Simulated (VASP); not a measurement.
A convergence study with VASP on C (space group no. 227 when undisturbed): a few settings are varied, all else stays as given below, so the limit is that of these other settings. One atom is moved off its site, so that forces are finite.

```
CELL_PARAMETERS angstrom
      0.00000     1.79242     1.79242
      1.79242     0.00000     1.79242
      1.79242     1.79242     0.00000
ATOMIC_POSITIONS crystal
  C  0.00805 0.00805 0.00805
  C  0.25000 0.25000 0.25000
```

These are PBE GGA, VASP's PBE PAW potentials (set 64) (plane waves; VASP) values and carry that method's errors. The last row used: 400 eV cut-off, 12×12×12 Γ-centred mesh, Fermi-Dirac smearing of 0.020 eV, potentials C.

E is the energy extrapolated to zero smearing (the mean of the free energy and the energy without the entropy term), not the free energy, which falls as the smearing widens. Gaps are read on the run's mesh, which can miss a band edge.

```json
[
 {"setting": "SIGMA = 1.0", "E (eV/atom)": "-9.0318", "pressure (GPa)": "-5.45", "largest force (eV/Å)": "1.790", "gap on the mesh (eV)": "3.607", "irreducible k-points": "189"},
 {"setting": "SIGMA = 0.5", "E (eV/atom)": "-9.0706", "pressure (GPa)": "-7.41", "largest force (eV/Å)": "1.960", "gap on the mesh (eV)": "3.599", "irreducible k-points": "189"},
 {"setting": "SIGMA = 0.2", "E (eV/atom)": "-9.0720", "pressure (GPa)": "-7.47", "largest force (eV/Å)": "1.972", "gap on the mesh (eV)": "3.599", "irreducible k-points": "189"},
 {"setting": "SIGMA = 0.1", "E (eV/atom)": "-9.0720", "pressure (GPa)": "-7.47", "largest force (eV/Å)": "1.972", "gap on the mesh (eV)": "3.599", "irreducible k-points": "189"},
 {"setting": "SIGMA = 0.02", "E (eV/atom)": "-9.0720", "pressure (GPa)": "-7.47", "largest force (eV/Å)": "1.972", "gap on the mesh (eV)": "3.599", "irreducible k-points": "189"}
]
```

Left out are rungs that failed or repeat a setting and relaxations that didn't move; long series are thinned to 24 rows.

The structure is a typed C crystal (space group no. 227). The cell was not relaxed at this level, it is distorted from the ideal structure.
